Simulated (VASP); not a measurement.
# Janus WSSe monolayer and its bilayer, part 2 of 6

What are the lattice, gap and band positions of Janus WSSe monolayer, and what does a second sheet change?

VASP 6.6.1, plane waves and PAW; the level of theory is named at each step.

So far, gap on the k-mesh (eV): step 2 (relaxing the monolayer) 1.79; step 3 (a second relaxation) 1.79.

## Step 4: Vacuum level and density of states

Level of this step: PBE with D3(BJ), no spin polarisation; plane waves and PAW (W, S, Se) (VASP).

A static run writes the electrostatic potential without exchange and correlation (LVHAR), which is flat in the vacuum and gives the level to count from. The dipole correction cancels the field that unlike faces would set up across the vacuum.

INCAR

```
SYSTEM = WSeS
PREC = Normal
ENCUT = 350
EDIFF = 1E-06
NELM = 120
ISMEAR = 0
SIGMA = 0.03
LREAL = .FALSE.
ALGO = Fast
GGA = PE
IVDW = 12
NBANDS = 15
LASPH = .TRUE.
LORBIT = 11
LWAVE = .FALSE.
LCHARG = .TRUE.
IDIPOL = 3
LDIPOL = .TRUE.
DIPOL = 0.5 0.5 0.5
LVHAR = .TRUE.
LVACPOTAV = .TRUE.
NEDOS = 1500
LELF = .TRUE.
```

POSCAR

```
WSeS
1.0
    3.2152027298      0.0000000000      0.0000000000
   -1.6076013649      2.7844472423      0.0000000000
    0.0000000000      0.0000000000     22.0000000000
W S Se
1 1 1
Direct
    0.3333333333      0.6666666667      0.4973215071
    0.6666666667      0.3333333333      0.4272469068
    0.6666666667      0.3333333333      0.5754315861
```

KPOINTS

```
Automatic mesh
0
Gamma
12 12 1
0 0 0
```

KPOINTS_OPT

```
Line mode
14
Line-mode
Reciprocal
  0.00000000   0.00000000   0.00000000 GAMMA
  0.50000000   0.00000000   0.00000000 M

  0.50000000   0.00000000   0.00000000 M
  0.33333333   0.33333333   0.00000000 K

  0.33333333   0.33333333   0.00000000 K
  0.00000000   0.00000000   0.00000000 GAMMA
```

The projector-augmented-wave data sets are W, S and Se (PBE family, release 64).

Started as:

```bash
$ mpirun -np 4 vasp_std
```

The program printed:

```text
[banner, memory and clock lines left out]
running    4 mpi-ranks, on    1 nodes
 distrk:  each k-point on    4 cores,    1 groups
 distr:  one band on    1 cores,    4 groups

 POSCAR found type information on POSCAR W S Se
 POSCAR found :  3 types and       3 ions
 LDA part: xc-table for (Slater+PW92), standard interpolation
|                                                                             |
|           W    W    AA    RRRRR   N    N  II  N    N   GGGG   !!!           |
|           W    W   A  A   R    R  NN   N  II  NN   N  G    G  !!!           |
|           W    W  A    A  R    R  N N  N  II  N N  N  G       !!!           |
|           W WW W  AAAAAA  RRRRR   N  N N  II  N  N N  G  GGG   !            |
|           WW  WW  A    A  R   R   N   NN  II  N   NN  G    G                |
|           W    W  A    A  R    R  N    N  II  N    N   GGGG   !!!           |
|                                                                             |
|     The number of bands has been changed from the values supplied in        |
|     The orbitals not found in the WAVECAR file will be initialized with     |
|     random numbers, which is usually adequate. For correlated               |
|     calculations, however, you should redo the groundstate calculation.     |
|     I found NBANDS = 15. Now, NBANDS = 16.                                  |
|                                                                             |

 POSCAR, INCAR and KPOINTS ok, starting setup
 FFT: planning ... GRIDC
 FFT: planning ... GRID_SOFT
 FFT: planning ... GRID
 WAVECAR not read
 entering main loop
       N       E                     dE             d eps       ncg     rms          rms(c)
DAV:   1     0.104185362476E+03    0.10419E+03   -0.50560E+03   608   0.605E+02
DAV:   2    -0.123260608977E+02   -0.11651E+03   -0.10698E+03   912   0.149E+02
DAV:   3    -0.237015245986E+02   -0.11375E+02   -0.11266E+02   872   0.561E+01
DAV:   4    -0.239000158237E+02   -0.19849E+00   -0.19786E+00   752   0.897E+00
DAV:   5    -0.239050134703E+02   -0.49976E-02   -0.49969E-02   856   0.131E+00    0.255E+01
RMM:   6    -0.228476258751E+02    0.10574E+01   -0.22850E+00   693   0.758E+00    0.998E+00
RMM:   7    -0.226727281078E+02    0.17490E+00   -0.65171E-01   706   0.481E+00    0.622E+00
RMM:   8    -0.226631294582E+02    0.95986E-02   -0.34711E-01   751   0.330E+00    0.146E+00
RMM:   9    -0.226558123277E+02    0.73171E-02   -0.45577E-02   736   0.190E+00    0.954E-01
RMM:  10    -0.226549265597E+02    0.88577E-03   -0.11127E-02   755   0.569E-01    0.723E-01
RMM:  11    -0.226542766827E+02    0.64988E-03   -0.21516E-03   738   0.312E-01    0.588E-01
RMM:  12    -0.226542523196E+02    0.24363E-04   -0.92703E-04   776   0.169E-01    0.175E-01
RMM:  13    -0.226542823137E+02   -0.29994E-04   -0.24550E-04   732   0.105E-01    0.172E-01
RMM:  14    -0.226544172572E+02   -0.13494E-03   -0.13545E-04   765   0.662E-02    0.148E-02
RMM:  15    -0.226546452270E+02   -0.22797E-03   -0.13060E-04   769   0.514E-02    0.683E-02
RMM:  16    -0.226547036086E+02   -0.58382E-04   -0.25740E-05   766   0.320E-02    0.379E-02
RMM:  17    -0.226547760298E+02   -0.72421E-04   -0.11658E-05   736   0.168E-02    0.366E-02
RMM:  18    -0.226547978660E+02   -0.21836E-04   -0.26916E-06   624   0.936E-03    0.172E-02
RMM:  19    -0.226548223568E+02   -0.24491E-04   -0.13096E-06   595   0.509E-03    0.355E-03
RMM:  20    -0.226548318249E+02   -0.94680E-05   -0.71033E-07   592   0.379E-03    0.538E-03
RMM:  21    -0.226548327798E+02   -0.95491E-06   -0.14986E-07   457   0.247E-03
|                                                                             |
|           W    W    AA    RRRRR   N    N  II  N    N   GGGG   !!!           |
|           W    W   A  A   R    R  NN   N  II  NN   N  G    G  !!!           |
|           W    W  A    A  R    R  N N  N  II  N N  N  G       !!!           |
|           W WW W  AAAAAA  RRRRR   N  N N  II  N  N N  G  GGG   !            |
|           WW  WW  A    A  R   R   N   NN  II  N   NN  G    G                |
|           W    W  A    A  R    R  N    N  II  N    N   GGGG   !!!           |
|                                                                             |
|     Did not find any points to average over, which means that no vacuum     |
|     field-free region was found. Please increase the size of  your cell     |
|     in the dimension of the dipole correction to obtain accurate            |
|     workfunction values.                                                    |
|                                                                             |

   1 F= -.23631106E+02 E0= -.23631106E+02  d E =-.801830E-13
 Start KPOINTS_OPT (optional k-point list driver)
k-point batch [1-19\42]
       N       E                     dE             ncg
DAV:   1    -0.309969955601E+03   -0.64582E+04      616
DAV:   2    -0.235562097236E+04   -0.20457E+04      920
DAV:   3    -0.257402700555E+04   -0.21841E+03      880
DAV:   4    -0.257783768792E+04   -0.38107E+01      696
DAV:   5    -0.257793915999E+04   -0.10147E+00      832
DAV:   6    -0.257794304334E+04   -0.38833E-02      784
DAV:   7    -0.257794317264E+04   -0.12930E-03      904
DAV:   8    -0.257794317752E+04   -0.48828E-05      696
DAV:   9    -0.257794317781E+04   -0.29340E-06      624
[...]
k-point batch [39-42\42]
       N       E                     dE             ncg
DAV:   1     0.708009044193E+04   -0.19010E+03      128
DAV:   2     0.670814215399E+04   -0.37195E+03      192
DAV:   3     0.666441289115E+04   -0.43729E+02      184
DAV:   4     0.666354720301E+04   -0.86569E+00      128
DAV:   5     0.666351860626E+04   -0.28597E-01      176
DAV:   6     0.666351689377E+04   -0.17125E-02      176
DAV:   7     0.666351688677E+04   -0.69974E-05      200
DAV:   8     0.666351688661E+04   -0.15543E-06      120
```

The job ended after 9.8 s (4 MPI ranks of Intel Xeon 6975P-C (Granite Rapids), shared host; peak memory 0.6 GiB; 30 s of CPU time).

Parts of OUTCAR (step 4):

```text
The static configuration has the point symmetry C_3v.

 Found     19 irreducible k-points:

   k-points           NKPTS =     19   k-points in BZ     NKDIM =     19   number of bands    NBANDS=     16

   NELECT =      18.0000    total number of electrons

 dipolmoment           0.000000      0.000000     -0.035599 electrons x Angstroem

 E-fermi :  -2.1449

 k-point     1 :       0.0000    0.0000    0.0000
  band No.  band energies     occupation
    ...
      5      -4.9317      2.00000
      6      -4.6005      2.00000
      7      -3.4880      2.00000
      8      -3.4880      2.00000
      9      -2.4608      2.00000
     10       0.7088      0.00000
     11       0.7088      0.00000
     12       0.9615      0.00000
     13       0.9615      0.00000
     14       2.1396      0.00000
    ...

 k-point     2 :       0.0833    0.0000    0.0000
  band No.  band energies     occupation
    ...
      5      -4.8478      2.00000
      6      -4.7350      2.00000
      7      -3.6432      2.00000
      8      -3.5260      2.00000
      9      -2.4933      2.00000
     10       0.5033      0.00000
     11       0.5925      0.00000
     12       0.7540      0.00000
     13       0.9845      0.00000
     14       2.3690      0.00000
    ...

 Edisp (eV)   -0.97627

  Total      -0.01752    -0.01752    -0.06766     0.00000    -0.00000     0.00000
  in kB      -0.14252    -0.14252    -0.55039     0.00000    -0.00000     0.00000
  external pressure =       -0.28 kB  Pullay stress =        0.00 kB

 POSITION                                       TOTAL-FORCE (eV/Angst)
 -----------------------------------------------------------------------------------
     -0.00000      1.85630     10.94107         0.000000      0.000000      0.001167
      1.60760      0.92815      9.39943        -0.000000     -0.000000     -0.001091
      1.60760      0.92815     12.65949         0.000000      0.000000     -0.000076
 -----------------------------------------------------------------------------------
    total drift:                                0.000002      0.000003     -0.000250

  FREE ENERGIE OF THE ION-ELECTRON SYSTEM (eV)
  ---------------------------------------------------
  free  energy   TOTEN  =       -23.6311060637 eV

  energy  without entropy=      -23.6311060637  energy(sigma->0) =      -23.63110606

 vacuum level on the upper side and lower side of the slab         2.737         3.457

[... 8 parts as in an earlier step ...]

[... 5 further parts left out ...]
```

Numbers from this step:

| Quantity | Value |
| --- | --- |
| electronic cycles | 21 |
| Fermi energy | -2.145 eV |
| least gap on mesh and path | 1.788 eV |
| least direct gap on mesh and path | 1.822 eV |
| dipole moment | 0, 0, -0.03560 e·Å |
| vacuum levels | 2.737, 3.457 eV |
| ionisation potentials of the upper and lower face | 5.022, 5.742 eV |
| electron affinities of the upper and lower face | 3.234, 3.954 eV |

The electronic bands at the labelled points (eV, zero at the valence-band top; v1 is the highest filled band, c1 the lowest empty one):

```
          point     v4     v3     v2     v1    c1    c2    c3    c4
              Γ  -2.32  -1.20  -1.20  -0.18  2.99  2.99  3.25  3.25
0.46 of the way  -2.49  -1.68  -1.60  -0.75  2.03  2.60  3.03  4.02
              M  -3.19  -2.20  -0.94  -0.93  2.73  3.02  3.90  4.61
0.54 of the way  -3.39  -2.86  -2.20  -0.33  2.37  3.33  3.59  4.64
              K  -3.81  -3.32  -2.39   0.00  1.82  3.05  3.81  5.36
0.54 of the way  -3.20  -1.96  -1.39  -0.69  1.81  2.59  2.89  4.34
              Γ  -2.32  -1.20  -1.20  -0.18  2.99  2.99  3.25  3.25
```

Of the projections kept (W, S, Se), the largest for each band there; the rest of the weight can lie on other orbitals:

```csv
point,v4,v3,v2,v1,c1,c2,c3,c4
Γ,Se 0.50,W 0.65,W 0.65,W 0.79,W 0.51,W 0.51,Se 0.57,Se 0.57
M,W 0.57,Se 0.42,W 0.73,Se 0.50,W 0.97,W 0.89,W 0.66,W 0.59
K,W 0.41,S 0.42,W 0.38,W 0.83,W 0.95,W 0.74,W 0.78,W 0.71
Γ,Se 0.50,W 0.65,W 0.65,W 0.79,W 0.51,W 0.51,Se 0.57,Se 0.57
```

Zero at the Fermi level. Planar average of the electrostatic potential against height:

| height (Å) | planar average of the electrostatic potential (eV) |
| --- | --- |
| 0.0 | 5.24 |
| 0.5 | 5.60 |
| 1.0 | 5.60 |
| 1.5 | 5.60 |
| 2.0 | 5.60 |
| 2.5 | 5.60 |
| 3.0 | 5.60 |
| 3.5 | 5.60 |
| 4.0 | 5.60 |
| 4.5 | 5.60 |
| 5.0 | 5.60 |
| 5.5 | 5.60 |
| 6.0 | 5.60 |
| 6.5 | 5.60 |
| 7.0 | 5.57 |
| 7.5 | 5.47 |
| 8.0 | 4.99 |
| 8.5 | 2.72 |
| 9.0 | -7.77 |
| 9.5 | -13.8 |
| 10.0 | -7.19 |
| 10.5 | -7.53 |
| 11.0 | -9.39 |
| 11.5 | -6.57 |
| 12.0 | -6.82 |
| 12.5 | -11.0 |
| 13.0 | -9.39 |
| 13.5 | 0.224 |
| 14.0 | 3.86 |
| 14.5 | 4.65 |
| 15.0 | 4.83 |
| 15.5 | 4.87 |
| 16.0 | 4.88 |
| 16.5 | 4.88 |
| 17.0 | 4.88 |
| 17.5 | 4.88 |
| 18.0 | 4.88 |
| 18.5 | 4.88 |
| 19.0 | 4.88 |
| 19.5 | 4.88 |
| 20.0 | 4.88 |
| 20.5 | 4.88 |
| 21.0 | 4.88 |
| 21.5 | 4.88 |

Density of states in the PAW spheres, an atom over height of the layer and energy from the Fermi level.

Values in states/eV, 22 rows by 3 columns, each cell a mean:
```
0.00 0.00 0.00
0.00 0.04 0.00
0.14 0.76 0.08
0.36 1.61 0.30
0.24 0.74 0.32
0.21 0.64 0.55
0.70 1.12 0.97
0.51 0.63 0.57
0.42 0.78 0.30
0.45 0.84 0.31
0.73 1.08 0.56
0.26 0.43 0.25
0.61 1.02 0.51
0.47 0.76 0.47
0.16 0.25 0.20
0.54 0.99 0.49
0.26 0.57 0.31
0.19 0.41 0.24
0.06 0.13 0.09
0.00 0.00 0.00
0.00 0.00 0.00
0.00 0.00 0.00
```
Columns: height of the layer (Å) from 9.4 to 12.7 (not evenly spaced); rows upwards: energy from the Fermi level (eV) from -7.9 to 0.5.

Valence density in the ca plane at fractional y = 0.333, with atoms of S and Se within 0.2 Å of it. It is the smooth field of the valence electrons, not physical close to the nuclei.

Ten even steps from '0' (0.0 e/Å³) to '9' (1.0 e/Å³), each cell a mean:
```
00000000000000000136886322356764100000000000
00000000000000000279798422476467310000000000
00000000000000000389269522474048410000000000
00000000000000000269898422467576310000000000
00000000000000000135775332356653100000000000
00000000000000000011233333323221000000000000
00000000000000000001112333222110000000000000
00000000000000000012333333333321000000000000
```
Columns run along c (16.0 Å, from fractional 0.10 to 0.83 of the cell), rows up along a (3.2 Å). Atoms in or near the plane, at fractional coordinates: S at (0.43, 0.67), Se at (0.58, 0.67).

ELF in the ca plane at fractional y = 0.333, with atoms of S and Se within 0.2 Å of it. It is the smooth field of the valence electrons, not physical close to the nuclei.

Ten even steps from '0' (0.00) to '9' (0.94), each cell a mean:
```
00000000102478888863247888987420000000000000
00000000124799976773247768999742010000000000
00000000125899953663247647999852110000000000
00000000134799977873247878999741020000000000
00000000001468888852246888886410000000000000
00000000000012445422223555431000000000000000
00000000000000012111211221100000000000000000
00000000000023556432224566542100000000000000
```
Columns run along c (16.0 Å, from fractional 0.17 to 0.90 of the cell), rows up along a (3.2 Å). Atoms in or near the plane, at fractional coordinates: S at (0.43, 0.67), Se at (0.58, 0.67).

The map of layer states is cut here 0.5 eV above the Fermi level, so it leaves out the states above that.

The vacuum level lies 5.02 eV above the highest filled level at the upper face; the two faces differ by 0.72 eV, the step that the slab's dipole of -0.036 e·Å makes.

VASP counts the dipole in electrons times Å, so a positive number points the physical dipole along −c.

The program found no field-free point at its default tolerance, but its printed level agrees with the flat part of the planar average.

## Step 5: The slab in a field, field -0.1

A field across the slab, with the atoms held, gives the electronic response: the dipole changes linearly with the field, and the energy has a linear term from the slab's own dipole and a quadratic one from its polarisability.

Changes to INCAR since step 4:

```diff
@@ -15,3 +15,4 @@
 LWAVE = .FALSE.
-LCHARG = .TRUE.
+LCHARG = .FALSE.
+KPAR = 4
 IDIPOL = 3
@@ -19,5 +20,2 @@
 DIPOL = 0.5 0.5 0.5
-LVHAR = .TRUE.
-LVACPOTAV = .TRUE.
-NEDOS = 1500
-LELF = .TRUE.
+EFIELD = -0.1
```

POSCAR is that of step 4.

KPOINTS is that of step 4.

Started as:

```bash
$ mpirun -np 4 vasp_std
```

The program printed:

```text
[... set-up lines as in an earlier step ...]
 entering main loop
       N       E                     dE             d eps       ncg     rms          rms(c)
DAV:   1     0.111746395266E+03    0.11175E+03   -0.50105E+03   570   0.646E+02
DAV:   2    -0.108776274067E+02   -0.12262E+03   -0.11413E+03   904   0.157E+02
DAV:   3    -0.236989858202E+02   -0.12821E+02   -0.12704E+02   822   0.613E+01
DAV:   4    -0.239346803494E+02   -0.23569E+00   -0.23498E+00   753   0.104E+01
DAV:   5    -0.239409427880E+02   -0.62624E-02   -0.62610E-02   812   0.152E+00    0.254E+01
RMM:   6    -0.228431374431E+02    0.10978E+01   -0.24025E+00   653   0.819E+00    0.991E+00
RMM:   7    -0.226701549315E+02    0.17298E+00   -0.70646E-01   649   0.526E+00    0.619E+00
RMM:   8    -0.226678621083E+02    0.22928E-02   -0.37173E-01   686   0.359E+00    0.165E+00
RMM:   9    -0.226607769969E+02    0.70851E-02   -0.53281E-02   674   0.209E+00    0.924E-01
RMM:  10    -0.226595106295E+02    0.12664E-02   -0.12461E-02   701   0.624E-01    0.758E-01
RMM:  11    -0.226590395830E+02    0.47105E-03   -0.22816E-03   696   0.319E-01    0.527E-01
RMM:  12    -0.226591193041E+02   -0.79721E-04   -0.93351E-04   731   0.165E-01    0.182E-01
RMM:  13    -0.226591585646E+02   -0.39260E-04   -0.31907E-04   674   0.117E-01    0.154E-01
RMM:  14    -0.226592627855E+02   -0.10422E-03   -0.11339E-04   708   0.679E-02    0.289E-02
RMM:  15    -0.226595566649E+02   -0.29388E-03   -0.14745E-04   734   0.569E-02    0.724E-02
RMM:  16    -0.226595822165E+02   -0.25552E-04   -0.21319E-05   708   0.299E-02    0.543E-02
RMM:  17    -0.226596449795E+02   -0.62763E-04   -0.90266E-06   668   0.142E-02    0.369E-02
RMM:  18    -0.226596829265E+02   -0.37947E-04   -0.22814E-06   558   0.744E-03    0.179E-02
RMM:  19    -0.226597086025E+02   -0.25676E-04   -0.12518E-06   536   0.537E-03    0.509E-04
RMM:  20    -0.226597164682E+02   -0.78657E-05   -0.49278E-07   507   0.340E-03    0.310E-03
RMM:  21    -0.226597187787E+02   -0.23105E-05   -0.14638E-07   367   0.191E-03    0.290E-03
RMM:  22    -0.226597189985E+02   -0.21984E-06   -0.29843E-08   232   0.129E-03
   1 F= -.23635992E+02 E0= -.23635992E+02  d E =-.176044E-21
```

The job ended after 7.6 s (4 MPI ranks; peak memory 0.74 GiB).

From OUTCAR (step 5):

```text
   NELECT =      18.0000    total number of electrons

 dipolmoment           0.000000      0.000000     -0.062088 electrons x Angstroem

 E-fermi :  -2.0829

 k-point     1 :       0.0000    0.0000    0.0000
  band No.  band energies     occupation
    ...
      5      -4.9267      2.00000
      6      -4.5869      2.00000
      7      -3.4797      2.00000
      8      -3.4797      2.00000
      9      -2.4606      2.00000
     10       0.7115      0.00000
     11       0.7115      0.00000
     12       0.9735      0.00000
     13       0.9735      0.00000
     14       2.3050      0.00000
    ...

 Edisp (eV)   -0.97627

  Total      -0.01514    -0.01514    -0.06879     0.00000     0.00000     0.00000
  in kB      -0.12317    -0.12317    -0.55957     0.00000     0.00000     0.00000
  external pressure =       -0.27 kB  Pullay stress =        0.00 kB

 POSITION                                       TOTAL-FORCE (eV/Angst)
 -----------------------------------------------------------------------------------
     -0.00000      1.85630     10.94107        -0.000000      0.000000     -0.004905
      1.60760      0.92815      9.39943         0.000000     -0.000000      0.000672
      1.60760      0.92815     12.65949        -0.000000     -0.000000      0.004233
 -----------------------------------------------------------------------------------
    total drift:                                0.000002      0.000003     -0.000419

  FREE ENERGIE OF THE ION-ELECTRON SYSTEM (eV)
  ---------------------------------------------------
  free  energy   TOTEN  =       -23.6359922825 eV

  energy  without entropy=      -23.6359922825  energy(sigma->0) =      -23.63599228

 vacuum level on the upper side and lower side of the slab         3.331         2.491

[... 8 parts as in an earlier step ...]

[... 9 further parts left out ...]
```

This step gave:

```yaml
electronic_cycles: 22
free_energy_toten: -23.64 eV
fermi_energy: -2.083 eV
dipole_moment: 0, 0, -0.06209 e·Å
gap_on_the_k_mesh: 1.791 eV
least_direct_gap_on_the_k_mesh: 1.821 eV
```

Energy at zero smearing: -23.63599 eV.

(Continued in part 3 of 6.)

[Lines on the potential files, build, host, timing and source positions are cut from VASP's logs without a mark.]

[Logs are printed without paths, hosts, clocks, repeated set-up lines and the standing remarks that a program may print on its own settings, such as how far it seeks lower states.]

[Hosts, paths, dates, database ids (printed as entryN), source tags and the programs' standing remarks are cut or masked in the printed files.]

[Runs that stopped without an error message from VASP are left out.]

[In band tables of VASP the shares of atoms and orbitals are scaled to a sum of 1 inside the atoms' spheres.]
